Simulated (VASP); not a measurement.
# Mg2SiO4 in VASP: single point with PBE+D3(BJ)

Aim: the single point of Mg2SiO4 with PBE+D3(BJ).

Everything below comes from runs of VASP 6.6.1. Logs are shortened: lines on timing, memory, paths and dates and some standing lists are left out, and cuts for length are marked.

**1. The structure**

The cell holds a slab with vacuum, 28 atoms: a = 4.756 Å, b = 5.980 Å, c = 26.648 Å, α = 90.00°, β = 90.00°, γ = 90.00°.

The cell was built by a generator and needn't be a form met in nature.

**2. Single point, PBE+D3(BJ)**

The input, INCAR:

```
SYSTEM = Mg2SiO4
ALGO = Fast
DIPOL = 0.5 0.5 0.499
EDIFF = 1E-6
ENCUT = 520
GGA = PE
IDIPOL = 3
ISIF = 2
ISMEAR = 0
IVDW = 12
LASPH = .TRUE.
LCHARG = .TRUE.
LDIPOL = .TRUE.
LELF = .TRUE.
LREAL = Auto
LVACPOTAV = .TRUE.
LVHAR = .TRUE.
LWAVE = .FALSE.
NBANDS = 84
NELM = 60
PREC = Accurate
SIGMA = 0.02
```

The input, KPOINTS:

```
k-points
0
G
  4 3 1
  0 0 0
```

The input, POSCAR:

```
Mg2SiO4
1.0
    4.7560000000      0.0000000000      0.0000000000
    0.0000000000      5.9800000000      0.0000000000
    0.0000000000      0.0000000000     26.6476564000
Mg Si O
8 4 16
Direct
    0.0000000000      0.0000000000      0.4042411099
    0.5092164347      0.0086190109      0.5960255136
    0.0000000000      0.5000000000      0.4042411099
    0.5092164347      0.4913809891      0.5960255136
    0.9971337068      0.2500000000      0.5112925794
    0.4898508969      0.7500000000      0.4886220544
    0.0463342207      0.7500000000      0.6653676199
    0.5085000000      0.2500000000      0.3189773942
    0.4265000000      0.2500000000      0.4402464526
    0.9248422297      0.7500000000      0.5572509964
    0.5735000000      0.7500000000      0.3682357673
    0.0852838568      0.2500000000      0.6341142020
    0.7659000000      0.2500000000      0.4393271672
    0.2651809220      0.7500000000      0.5614694491
    0.2341000000      0.7500000000      0.3691550526
    0.7487972937      0.2500000000      0.6280802221
    0.2338968942      0.2500000000      0.5764476357
    0.7216000000      0.7500000000      0.4245036911
    0.7673482432      0.7500000000      0.6143001832
    0.2784000000      0.2500000000      0.3839785288
    0.2775000000      0.0331000000      0.4667142098
    0.7761689553      0.9686656627      0.5314332528
    0.7225000000      0.5331000000      0.3417680100
    0.2247758614      0.4737137182      0.6598341714
    0.7225000000      0.9669000000      0.3417680100
    0.2247758614      0.0262862818      0.6598341714
    0.2775000000      0.4669000000      0.4667142098
    0.7761689553      0.5313343373      0.5314332528
```

Potentials or basis: VASP PAW PBE potentials, release 64 (Mg, Si, O).

Started as:

```console
cat potpaw_PBE.64/Mg/POTCAR potpaw_PBE.64/Si/POTCAR potpaw_PBE.64/O/POTCAR > POTCAR
mpirun -np 1 vasp_std > vasp.out
```

OUTCAR:

```text
SYSTEM = Mg2SiO4
   EDIFF = 1E-6
   ENCUT = 520
   GGA = PE
   ISIF = 2
   ISMEAR = 0
   IVDW = 12
   LASPH = .TRUE.
   LREAL = Auto
   NELM = 60
   PREC = Accurate
 IVDW          = 12

 ion  position               nearest neighbor table
   1  0.000  0.000  0.404-  20 2.07  18 2.07  13 2.09  15 2.09  25 2.13  21 2.13  11 2.70   9 2.70
                             3 2.99   3 2.99   5 3.22  11 3.26   9 3.26   6 3.57   8 3.59   6 3.63
   2  0.509  0.009  0.596-  17 2.02  16 2.03  19 2.03  14 2.14  22 2.15  26 2.18  12 2.68  10 2.71
                             4 2.89   4 3.09   6 3.25  12 3.26   7 3.26  10 3.34   7 3.51   5 3.54
   3  0.000  0.500  0.404-  20 2.07  18 2.07  13 2.09  15 2.09  23 2.13  27 2.13  11 2.70   9 2.70
                             1 2.99   1 2.99   5 3.22  11 3.26   9 3.26   6 3.57   8 3.59   6 3.63
   4  0.509  0.491  0.596-  17 2.02  16 2.03  19 2.03  14 2.14  28 2.15  24 2.18  12 2.68  10 2.71
                             2 2.89   2 3.09   6 3.25  12 3.26   7 3.26  10 3.34   7 3.51   5 3.54
   5  0.997  0.250  0.511-  22 2.05  28 2.05  17 2.07  27 2.21  21 2.21  13 2.21   9 2.78   3 3.22
                             1 3.22  10 3.25  10 3.25  12 3.30   9 3.31   4 3.54   2 3.54   4 3.62
   6  0.490  0.750  0.489-  18 2.03  21 2.06  27 2.06  22 2.21  28 2.21  14 2.22  10 2.76  11 3.23
                            10 3.25   4 3.25   2 3.25   9 3.27   9 3.27   1 3.57   3 3.57   3 3.63
   7  0.046  0.750  0.665-  24 1.86  26 1.86  19 1.90  10 2.94  12 3.11  12 3.11   2 3.26   4 3.26
                             2 3.51   4 3.51
   8  0.508  0.250  0.319-  20 2.05  23 2.07  25 2.07   9 3.25  11 3.28  11 3.28   1 3.59   3 3.59
                             1 3.64   3 3.64
   9  0.426  0.250  0.440-  13 1.61  21 1.64  27 1.64  20 1.66   1 2.70   3 2.70   5 2.78   8 3.25
                             1 3.26   3 3.26   6 3.27   6 3.27   5 3.31
  10  0.925  0.750  0.557-  14 1.62  22 1.64  28 1.64  19 1.69   2 2.71   4 2.71   6 2.76   7 2.94
                             5 3.25   5 3.25   6 3.25   4 3.34   2 3.34
  11  0.574  0.750  0.368-  15 1.61  23 1.64  25 1.64  18 1.66   1 2.70   3 2.70   6 3.23   1 3.26
                             3 3.26   8 3.28   8 3.28
  12  0.085  0.250  0.634-  16 1.61  24 1.64  26 1.64  17 1.69   2 2.68   4 2.68   7 3.11   7 3.11
                             2 3.26   4 3.26   5 3.30
  13  0.766  0.250  0.439-   9 1.61   3 2.09   1 2.09   5 2.21
  14  0.265  0.750  0.561-  10 1.62   4 2.14   2 2.14   6 2.22
  15  0.234  0.750  0.369-  11 1.61   3 2.09   1 2.09
  16  0.749  0.250  0.628-  12 1.61   4 2.03   2 2.03
  17  0.234  0.250  0.576-  12 1.69   4 2.02   2 2.02   5 2.07
  18  0.722  0.750  0.425-  11 1.66   6 2.03   1 2.07   3 2.07
  19  0.767  0.750  0.614-  10 1.69   7 1.90   2 2.03   4 2.03
  20  0.278  0.250  0.384-   9 1.66   8 2.05   1 2.07   3 2.07
  21  0.278  0.033  0.467-   9 1.64   6 2.06   1 2.13   5 2.21
  22  0.776  0.969  0.531-  10 1.64   5 2.05   2 2.15   6 2.21
  23  0.722  0.533  0.342-  11 1.64   8 2.07   3 2.13
  24  0.225  0.474  0.660-  12 1.64   7 1.86   4 2.18
  25  0.722  0.967  0.342-  11 1.64   8 2.07   1 2.13
  26  0.225  0.026  0.660-  12 1.64   7 1.86   2 2.18
  27  0.278  0.467  0.467-   9 1.64   6 2.06   3 2.13   5 2.21
  28  0.776  0.531  0.531-  10 1.64   5 2.05   4 2.15   6 2.21

  LATTYP: Found a simple orthorhombic cell.
 ALAT       =     4.7560000000
 B/A-ratio  =     1.2573591253
 C/A-ratio  =     5.6029555088

  Lattice vectors:

 A1 = (   4.7560000000,   0.0000000000,   0.0000000000)
 A2 = (   0.0000000000,   5.9800000000,   0.0000000000)
 A3 = (   0.0000000000,   0.0000000000,  26.6476564000)

Analysis of symmetry for initial positions (statically):
=====================================================================
 Subroutine PRICEL returns:
 Original cell was already a primitive cell.

 Routine SETGRP: Setting up the symmetry group for a
 simple orthorhombic supercell.

 Subroutine GETGRP returns: Found  2 space group operations
 (whereof  1 operations were pure point group operations)
 out of a pool of  8 trial point group operations.

The static configuration has the point symmetry C_1 .
 The point group associated with its full space group is C_1h.

Analysis of symmetry for dynamics (positions and initial velocities):
=====================================================================
 Subroutine PRICEL returns:
 Original cell was already a primitive cell.

 Routine SETGRP: Setting up the symmetry group for a
 simple orthorhombic supercell.

 Subroutine GETGRP returns: Found  2 space group operations
 (whereof  1 operations were pure point group operations)
 out of a pool of  8 trial point group operations.

The dynamic configuration has the point symmetry C_1 .
 The point group associated with its full space group is C_1h.

 Subroutine INISYM returns: Found  2 space group operations
[... 90 lines left out ...]
     0.000000000  0.055741360  0.000000000     0.000000000  0.333333333  0.000000000
     0.000000000  0.000000000  0.037526752     0.000000000  0.000000000  1.000000000

  Length of vectors
     0.052565181  0.055741360  0.037526752

  Shift w.r.t. Gamma in fractional coordinates (k-lattice)
     0.000000000  0.000000000  0.000000000

 Subroutine IBZKPT returns following result:
 ===========================================

 Found      6 irreducible k-points:

 Following reciprocal coordinates:
            Coordinates               Weight
  0.000000  0.000000  0.000000      1.000000
  0.250000  0.000000  0.000000      2.000000
  0.500000  0.000000  0.000000      1.000000
  0.000000  0.333333  0.000000      2.000000
  0.250000  0.333333  0.000000      4.000000
  0.500000  0.333333  0.000000      2.000000
   k-points           NKPTS =      6   k-points in BZ     NKDIM =      6   number of bands    NBANDS=     84
   number of dos      NEDOS =    301   number of ions     NIONS =     28
   total plane-waves  NPLWV = 345600
   dimension x,y,z NGX =    36 NGY =   48 NGZ =  200
   dimension x,y,z NGXF=    72 NGYF=   96 NGZF=  400
   ions per type =               8   4  16
   NGX,Y,Z   is equivalent  to a cutoff of  12.58, 13.34, 12.48 a.u.
   NGXF,Y,Z  is equivalent  to a cutoff of  25.17, 26.69, 24.95 a.u.
 SYSTEM =  Mg2SiO4
   PREC   = accura    normal or accurate (medium, high low for compatibility)
   ISTART =      0    job   : 0-new  1-cont  2-samecut
   ICHARG =      2    charge: 1-file 2-atom 10-const
   ISPIN  =      1    spin polarized calculation?
   LNONCOLLINEAR =      F non collinear calculations
   LSORBIT =      F    spin-orbit coupling
   LASPH  =      T    aspherical Exc in radial PAW
   ENCUT  =  520.0 eV  38.22 Ry    6.18 a.u.   8.84 11.12 49.55*2*pi/ulx,y,z
   NELM   =     60;   NELMIN=  2; NELMDL= -5     # of ELM steps
   EDIFF  = 0.1E-05   stopping-criterion for ELM
   LREAL  =      T    real-space projection
   EDIFFG = 0.1E-04   stopping-criterion for IOM
   NSW    =      0    number of steps for IOM
[... 5 lines left out ...]
   TEBEG  =    0.0;   TEEND  =   0.0 temperature during run
   PSTRESS=    0.0 pullay stress
   NELECT =     128.0000    total number of electrons
   NUPDOWN=      -1.0000    fix difference up-down
   EMIN   =  10.00;   EMAX   =-10.00  energy-range for DOS
   EFERMI =   0.00;   METHOD = LEGACY
   ISMEAR =     0;   SIGMA  =   0.02  broadening in eV -4-tet -1-fermi 0-gaus
   EFERMI_NEDOS =   21; number of points for ismear=-14 and -15
   IALGO  =     68    algorithm
   IMIX   =      4    mixing-type and parameters
     AMIX     =   0.40;   BMIX     =  1.00
     AMIX_MAG =   1.60;   BMIX_MAG =  1.00
  volume/ion in A,a.u.               =      27.07       182.66
  Fermi-wavevector in a.u.,A,eV,Ry     =   0.904921  1.710053 11.141573  0.818883
  Thomas-Fermi vector in A             =   2.028427
   LORBIT       =      0    0 simple, 1 ext, 2 COOP (PROOUT), +10 PAW based schemes
   GGA     = PE    functional components
   LHFCALC =     F    Hartree Fock is set to
   AEXX    =    0.0000 exact exchange contribution
   IVDW    =    12    specifies the selected vdW correction
   LEPSILON=     F    determine dielectric tensor
   LRPA    =     F    only Hartree local field effects (RPA)
 non-spin polarized calculation
 RMM-DIIS sequential band-by-band and
 Gauss-broadening in eV      SIGMA  =   0.02
  energy-cutoff  :      520.00
  volume of cell :      757.88
 maximum number of plane-waves:     20450
 NGX is ok and might be reduce to    36
   NGX = 17   NGY = 23   NGZ = 99

 dipolmoment           0.000000      0.000000     -0.000013 electrons x Angstroem

 number of electron     127.9999979 magnetization

 dipolmoment           0.000000      0.000000      0.276511 electrons x Angstroem

 Free energy of the ion-electron system (eV)
  ---------------------------------------------------
  ext. energy  EPLUGINS =         0.00000000
  ---------------------------------------------------
  free energy    TOTEN  =      -187.64038508 eV

  energy without entropy =     -187.64038508  energy(sigma->0) =     -187.64038508

 E-fermi :  -1.6077     XC(G=0):  -4.5237

 val. band max:       -1.7328047247   @ k =   0.5000   0.0000   0.0000
 cond. band min:       0.1114324968   @ k =   0.0000   0.0000   0.0000
 fundamental gap:      1.8442372215
 Fermi energy:        -1.6076577840

 k-point     1 :       0.0000    0.0000    0.0000
  band No.  band energies     occupation
      1     -20.5424      2.00000
      2     -20.3754      2.00000
      3     -19.6991      2.00000
      4     -19.6861      2.00000
      5     -18.9798      2.00000
      6     -18.8960      2.00000
[... 463 lines left out ...]
     75       6.7339      0.00000
     76       6.7812      0.00000
 [bands above 76 left out]

------------------------ aborting loop because EDIFF is reached ----------------------------------------

 Edisp (eV)   -5.00691

 E8    (eV) :    -1.9244

  FORCE on cell =-STRESS in cart. coord.  units (eV):
  Direction    XX          YY          ZZ          XY          YZ          ZX
  --------------------------------------------------------------------------------------
  -------------------------------------------------------------------------------------
  Total       4.81847     5.53293    -2.22106     0.00000     0.00000     0.35381
  in kB      10.18633    11.69670    -4.69536     0.00000     0.00000     0.74795
  external pressure =        5.73 kB  Pullay stress =        0.00 kB

 VOLUME and BASIS-vectors are now :
 -----------------------------------------------------------------------------
  energy-cutoff  :      520.00
  volume of cell :      757.88
      direct lattice vectors                 reciprocal lattice vectors
     4.756000000  0.000000000  0.000000000     0.210260723  0.000000000  0.000000000
     0.000000000  5.980000000  0.000000000     0.000000000  0.167224080  0.000000000
     0.000000000  0.000000000 26.647656400     0.000000000  0.000000000  0.037526752

 POSITION                                       TOTAL-FORCE (eV/Angst)
 -----------------------------------------------------------------------------------
      0.00000      0.00000     10.77208         0.012202     -0.511981     -0.215531
      2.42183      0.05154     15.88268        -0.002120     -0.002154      0.003286
      0.00000      2.99000     10.77208         0.012202      0.511981     -0.215531
      2.42183      2.93846     15.88268        -0.002120      0.002154      0.003286
      4.74237      1.49500     13.62475        -0.004512      0.000000     -0.008392
      2.32973      4.48500     13.02063        -0.002677      0.000000      0.009667
[... 20 lines left out ...]
      1.31979      2.79206     12.43684        -0.246369      0.273385      0.193244
      3.69146      3.17738     14.16145        -0.034037     -0.065634     -0.031606
 -----------------------------------------------------------------------------------
    total drift:                                0.008061      0.000000     -0.012153

  FREE ENERGIE OF THE ION-ELECTRON SYSTEM (eV)
  ---------------------------------------------------
  free  energy   TOTEN  =      -192.6472910115 eV

  energy  without entropy=     -192.6472910115  energy(sigma->0) =     -192.64729101

 vacuum level on the upper side and lower side of the slab         3.695         1.936
```

Run time: 12 min. Hardware: 1 thread of Intel Xeon Platinum 8488C (Sapphire Rapids), shared host; peak memory 0.83 GiB.

Results:

| Property | Result |
| --- | --- |
| Free energy | -192.6473 eV |
| Largest force | 3.514 eV/Å |
| Band gap on the k mesh | 1.84 eV, indirect (least direct gap 1.94 eV) |
| Dispersion energy per atom | -0.179 eV |
| Ionisation potential of the upper face | 5.43 eV |

Forces in eV/Å, atoms in the order of the input:
```
Mg   0.012 -0.512 -0.216
Mg  -0.002 -0.002  0.003
Mg   0.012  0.512 -0.216
Mg  -0.002  0.002  0.003
Mg  -0.005  0.000 -0.008
Mg  -0.003  0.000  0.010
Mg   0.017  0.000 -0.019
Mg   1.163  0.000  3.316
Si   0.465  0.000  0.377
Si   0.016  0.000  0.019
Si  -0.456  0.000 -0.661
Si   0.018  0.000  0.013
O    0.459  0.000 -0.067
O    0.095  0.000  0.009
O    0.149  0.000  0.441
O   -0.080  0.000 -0.027
O    0.024  0.000 -0.049
O    0.419  0.000  0.372
O   -0.036  0.000  0.036
O   -0.407  0.000 -1.438
O   -0.246 -0.273  0.193
O   -0.034  0.066 -0.032
O   -0.663 -2.143 -1.124
O    0.014  0.050  0.013
O   -0.663  2.143 -1.124
O    0.014 -0.050  0.013
O   -0.246  0.273  0.193
O   -0.034 -0.066 -0.032
```

Levels at points of the mesh, in eV from the valence-band top:
```tsv
k point	band 62	band 63	band 64	band 65	band 66	band 67
(0.00, 0.00, 0.00)	-0.57	-0.34	-0.10	1.84	3.81	3.96
(0.50, 0.00, 0.00)	-0.18	-0.18	0.00	2.55	4.40	4.82
```
